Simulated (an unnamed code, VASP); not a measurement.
Ca2BF in VASP and in the unnamed code

Contents of INCAR:

```
PREC     = Accurate       # precision mode
ENCUT    = 600            # plane-wave cutoff, eV
EDIFF    = 1E-6           # SCF threshold, eV
ISMEAR   = 0              # smearing method
SIGMA    = 0.1            # smearing width, eV
LREAL    = False          # projectors in reciprocal space
LASPH    = True           # aspherical terms in the spheres
NELM     = 60             # most SCF steps
ALGO     = Normal         # electronic algorithm
ISIF     = 3              # what is computed and relaxed
LWAVE    = False          # write WAVECAR
LCHARG   = False          # write CHGCAR
GGA      = PE             # functional
IBRION   = 2              # ionic algorithm
NSW      = 90             # ionic steps
EDIFFG   = -0.04          # ionic threshold
```

Contents of KPOINTS:

```
regular mesh
0
Gamma
  6 6 4
```

POSCAR

```
Ca2BF
1.0
    3.5516889600      0.0000000000      0.0000000000
   -1.7758444800      3.0758528700      0.0000000000
    0.0000000000      0.0000000000      5.8087244000
Ca B F
2 1 1
Direct
    0.3333333300      0.6666666700      0.6976160900
    0.6666666700      0.3333333300      0.3023839100
    0.0000000000      0.0000000000      0.0000000000
    0.0000000000      0.0000000000      0.5000000000
```

Input for the unnamed code:

```yaml
crystal:
  lattice:
    - [3.55168896, 0.0, 0.0]
    - [-1.77584448, 3.07585287, 0.0]
    - [0.0, 0.0, 5.8087244]
  atoms:
    - { symbol: Ca, position: [0.33333333, 0.66666667, 0.69761609] }
    - { symbol: Ca, position: [0.66666667, 0.33333333, 0.30238391] }
    - { symbol: B, position: [0.0, 0.0, 0.0] }
    - { symbol: F, position: [0.0, 0.0, 0.5] }
basis:
  ecutwfc: 420
kpoints:
  mp_grid: { grid: [6, 6, 4] }
hamiltonian:
  xc: pbe
scf:
  occupations: { method: gaussian, width: 0.1 }
  lower_state_search: "off"
output:
  forces: true
  stress: true
  eigenvalues: true
relax:
  adjacent_minimum: "off"
  f_tol: 0.04
  max_steps: 70
  cell: { stress_tol: 0.4 }
```

Alike in both runs: task relaxation of cell and atoms; functional PBE; k mesh 6 × 6 × 4; occupations gaussian, width 0.1 eV; no spin polarisation.

|  | VASP | unnamed code |
| --- | --- | --- |
| version | VASP 6.6.1 | unnamed code |
| potentials or method | VASP PAW PBE potentials, release 64 (Ca_sv, B, F) | scalar-relativistic, plane waves, PAW |
| plane-wave cutoff (eV) | 600 | 420 |
| valence electrons in the cell | 30 | 30 |

VASP gave:

* gap on the k mesh at the Fermi level, each at its own relaxed structure (eV): none
* relaxed volume (Å³/atom): 18.96
* relaxed cell length with the largest relative difference (Å): 6.874
* energy change over the relaxation (meV/atom): -411

What did the unnamed code give for the same quantities?

gap on the k mesh at the Fermi level, each at its own relaxed structure (eV): none; relaxed volume (Å³/atom): 18.95; relaxed cell length with the largest relative difference (Å): 6.890; energy change over the relaxation (meV/atom): -408.

A gap of «none» marks a metal or a gap that the smearing closes.

Caveats: the volume moved by over 15 % (VASP).

How long it took:

- unnamed code: 24 s of wall time on 1 thread of an Arm Neoverse V1, started by `dft run input.yaml --threads 1 --pin off --max-ram 2048MiB --backend cpu --events-out ev --progress --plain --runs-dir out`.

Each run was timed once on a host shared with other jobs, which can slow it. The unnamed code's time covers its whole relaxation, of 10 steps. The unnamed code was a development build.
